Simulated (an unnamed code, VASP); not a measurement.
Two plane-wave programs on RbNaAs

```
Rb As Na
1.0
     2.14359    3.71280    0.00000
    -2.14359    3.71280    0.00000
     0.00000    0.00000   12.56361
Rb As Na
2 2 2
Direct
  0.00000 0.00000 0.35787
  0.00000 0.00000 0.85787
  0.33333 0.33334 0.47370
  0.66667 0.66666 0.97370
  0.66667 0.66666 0.64370
  0.33333 0.33334 0.14370
```

The cell was built by a generator and needn't be a form met in nature.

Alike in both runs: task relaxation of cell and atoms; functional PBE; k mesh 5 × 5 × 2; occupations gaussian, width 0.161 eV; no spin polarisation.

|  | VASP | unnamed code |
| --- | --- | --- |
| version | VASP 6.6.1 | unnamed code |
| potentials or method | VASP PAW PBE potentials, release 64 (Rb_sv, As, Na_pv) | PAW plane waves |
| plane-wave cutoff (eV) | 600 | 420 |
| valence electrons in the cell | 42 | 66 |

The unnamed code gave:

```
gap on the k mesh at the Fermi level, each at its own relaxed structure (eV) : none
relaxed volume (Å³/atom)                                                     : 31.62
relaxed cell length with the largest relative difference (Å)                 : 7.391
energy change over the relaxation (meV/atom)                                 : -561
```

Question: Which values does VASP return?

Answer: gap on the k mesh at the Fermi level, each at its own relaxed structure (eV): none; relaxed volume (Å³/atom): 31.71; relaxed cell length with the largest relative difference (Å): 7.424; energy change over the relaxation (meV/atom): -563.

A gap of «none» marks a metal or a gap that the smearing closes. The two sets of potentials don't hold the same shells in valence. The unnamed code warned: «structure_snapped_to_symmetry».
